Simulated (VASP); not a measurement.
Calculation: PBEsol GGA, VASP's PBE PAW potentials (set 64) (plane waves; VASP).

VASP input:

POSCAR:
```
Sr2Sb
1
   -2.5296300000     2.5296300000     8.9254760000
    2.5296300000    -2.5296300000     8.9254760000
    2.5296300000     2.5296300000    -8.9254760000
Sr Sb
4 2
Direct
 -0.0032880000   0.4971680000   0.4892790000
  0.4962000000  -0.0100290000   0.4926670000
  0.3313070000   0.3183130000   0.0039970000
  0.6720100000   0.6790260000   0.0000490000
  0.1320410000   0.1422950000  -0.0019680000
  0.8717300000   0.8732270000   0.0159760000
```

File KPOINTS:
```
Automatic mesh
0
Gamma
4 4 4
0 0 0
```

**INCAR**
```
SYSTEM = Sr2Sb
PREC = Accurate; ENCUT = 300; LREAL = .False.
LASPH = .True.
EDIFF = 1E-6; NELM = 100; ALGO = Normal
LMAXMIX = 4
ISMEAR = -1; SIGMA = 0.1
GGA = PS
ISIF = 2
LWAVE = .False.; LCHARG = .False.
```

POTCAR, in this order: Sr_sv Sb (PBE.64 set). Program: vasp_std.

Output

### OSZICAR
```
       N       E                     dE             d eps       ncg     rms          rms(c)
DAV:   1     0.264882799380E+03    0.26488E+03   -0.17344E+04  2304   0.949E+02
DAV:   2     0.560447690800E+01   -0.25928E+03   -0.25285E+03  2426   0.268E+02
DAV:   3    -0.206751360964E+02   -0.26280E+02   -0.26085E+02  3264   0.630E+01
DAV:   4    -0.222437879606E+02   -0.15687E+01   -0.15641E+01  3232   0.157E+01
DAV:   5    -0.222991630125E+02   -0.55375E-01   -0.55362E-01  3154   0.277E+00    0.319E+01
DAV:   6    -0.217894329192E+02    0.50973E+00   -0.10769E+00  2582   0.328E+00    0.190E+01
DAV:   7    -0.217162340945E+02    0.73199E-01   -0.11444E+00  3012   0.419E+00    0.222E+00
DAV:   8    -0.217053824159E+02    0.10852E-01   -0.29422E-01  2730   0.170E+00    0.673E-01
DAV:   9    -0.217049750534E+02    0.40736E-03   -0.29721E-02  2650   0.576E-01    0.301E-01
DAV:  10    -0.217052611229E+02   -0.28607E-03   -0.30226E-03  3120   0.195E-01    0.120E-01
DAV:  11    -0.217053313615E+02   -0.70239E-04   -0.24628E-04  3036   0.836E-02    0.381E-02
DAV:  12    -0.217053289476E+02    0.24140E-05   -0.19312E-05  2866   0.228E-02    0.113E-02
DAV:  13    -0.217053310437E+02   -0.20961E-05   -0.57892E-06  2536   0.118E-02    0.844E-03
DAV:  14    -0.217053310299E+02    0.13815E-07   -0.61108E-07  1524   0.401E-03
   1 F= -.21705331E+02 E0= -.21674001E+02  d E =-.626595E-01
```

File OUTCAR:
```
------------------------ aborting loop because EDIFF is reached ----------------------------------------
  FORCE on cell =-STRESS in cart. coord.  units (eV):
  Direction    XX          YY          ZZ          XY          YZ          ZX
  --------------------------------------------------------------------------------------
  Total       -1.9136818     -1.8861782     -2.1410941     -0.0108039      0.1342334      0.0190747
  in kB      -13.4206926    -13.2278091    -15.0155401     -0.0757682      0.9413819      0.1337715
  external PRESSURE =     -13.8880139 kB  Pullay stress =       0.0000000 kB
  volume of cell :      228.46
      direct lattice vectors                 reciprocal lattice vectors
    -2.529630000  2.529630000  8.925476000     0.000000000  0.197657365  0.056019421
     2.529630000 -2.529630000  8.925476000     0.197657365  0.000000000  0.056019421
     2.529630000  2.529630000 -8.925476000     0.197657365  0.197657365  0.000000000
 POSITION                                       TOTAL-FORCE (eV/Angst)
 -----------------------------------------------------------------------------------
     -0.02597      2.50136      8.96654         0.038673      0.126107     -0.019047
      2.49532     -0.00279      8.86750         0.119983     -0.038417      0.087053
     -0.02276      0.04298      5.76249         0.040948     -0.056610     -0.032949
      0.01787     -0.01762     12.05820        -0.032492      0.011192      0.188594
      2.55059      2.49871     -6.45933        -0.056566      0.027964     -0.343730
      0.04420      0.03663     15.43198        -0.110547     -0.070236      0.120079
 -----------------------------------------------------------------------------------
    total drift:                               -0.000135     -0.000018     -0.000239
  FREE ENERGIE OF THE ION-ELECTRON SYSTEM (eV)
  ---------------------------------------------------
  free  energy   TOTEN  =       -21.7053310299 eV

  energy  without entropy=      -21.6426715250  energy(sigma->0) =      -21.67400128
```
(Selected blocks of OUTCAR.)

At this cut-off the stress carries a Pulay error, which pulls relaxed volumes low.

The structure comes from a computed database's Sr2Sb entry; how it stands against other phases isn't given here. The cell was not relaxed at this level, atoms are displaced from their ideal sites. The k-mesh is coarse (spacing up to 0.44 per Å, 2π included), so the numbers may not be converged in it.
